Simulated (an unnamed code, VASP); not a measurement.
**Two plane-wave programs on La2RuN2**

File INCAR:

```
SYSTEM = La2RuN2
ALGO     = Fast           ! electronic algorithm
EDIFF    = 1E-6           ! SCF threshold, eV
EDIFFG   = -0.03          ! ionic threshold
ENCUT    = 600            ! plane-wave cutoff, eV
GGA      = PE             ! functional
IBRION   = 2              ! ionic algorithm
ISIF     = 3              ! what is computed and relaxed
ISMEAR   = 1              ! smearing method
LASPH    = .TRUE.         ! aspherical terms in the spheres
LCHARG   = .FALSE.        ! write CHGCAR
LREAL    = .FALSE.        ! projectors in reciprocal space
LWAVE    = .FALSE.        ! write WAVECAR
NELM     = 60             ! most SCF steps
NSW      = 80             ! ionic steps
PREC     = Accurate       ! precision mode
SIGMA    = 0.0229         ! smearing width, eV
```

The input KPOINTS:

```
k-points
0
G
  7 7 7
  0 0 0
```

The input POSCAR:

```
La2RuN2
1.0
    0.0000000000      3.7626240000      0.0000000000
    3.7626240000      0.0000000000      0.0000000000
    1.8813120000      1.8813120000     -6.6455170000
Ru La N
1 2 2
Direct
    0.0000000000      0.0000000000      0.0000000000
    0.3360000000      0.3360000000      0.3280000000
    0.6640000000      0.6640000000      0.6720000000
    0.1455000000      0.1455000000      0.7090000000
    0.8545000000      0.8545000000      0.2910000000
```

Input for the unnamed code:

```yaml
crystal:
  lattice:
    - [0.0, 3.762624, 0.0]
    - [3.762624, 0.0, 0.0]
    - [1.881312, 1.881312, -6.645517]
  atoms:
    - { symbol: Ru, position: [0.0, 0.0, 0.0] }
    - { symbol: La, position: [0.336, 0.336, 0.328] }
    - { symbol: La, position: [0.664, 0.664, 0.672] }
    - { symbol: "N", position: [0.1455, 0.1455, 0.709] }
    - { symbol: "N", position: [0.8545, 0.8545, 0.291] }
  symmetry: { tolerance: 0.0003 }
kpoints:
  mp_grid: { grid: [7, 7, 7], shift: [0, 0, 0] }
magnetization:
  spin_polarized: false
scf:
  occupations: { method: methfessel_paxton, width: 0.0229 }
  lower_state_search: "off"
hamiltonian:
  pseudopotentials: { kind: paw }
  xc: pbe
basis:
  ecutwfc: 420
  fft_grid_basis: typed
relax:
  max_steps: 60
  cell: { p_target: 0.0 }
  f_tol: 0.03
output:
  forces: true
  stress: true
  eigenvalues: true
  bader: true
  populations: true
  elf: true
  write_potential: true
  volumetric_format: npy
  dos:
    e_range: [-12, 8]
    de: 0.05
    projected: { site_lists: { La: [La], "N": ["N"], Ru: [Ru] } }
checkpoint:
  read: saved_state
```

Alike in both runs: task relaxation of cell and atoms; functional PBE; k mesh 7 × 7 × 7; occupations methfessel-paxton of order 1, width 0.0229 eV; no spin polarisation.

|  | VASP | unnamed code |
| --- | --- | --- |
| version | VASP 6.6.1 | unnamed code |
| potentials or method | VASP PAW PBE potentials, release 64 (Ru_pv, La, N) | PAW plane waves |
| plane-wave cutoff (eV) | 600 | 420 |
| valence electrons in the cell | 46 | 48 |

```tsv
	VASP	unnamed code	unnamed code less VASP
relaxed volume (Å³/atom)	18.03	18.07	+0.041
relaxed cell length with the largest relative difference (Å)	3.798	3.803	+0.0051
energy change over the relaxation (meV/atom)	-168	-167	+1.1
```

The two sets of potentials don't hold the same shells in valence.

Spin-orbit coupling is left out, which matters for the levels of La.
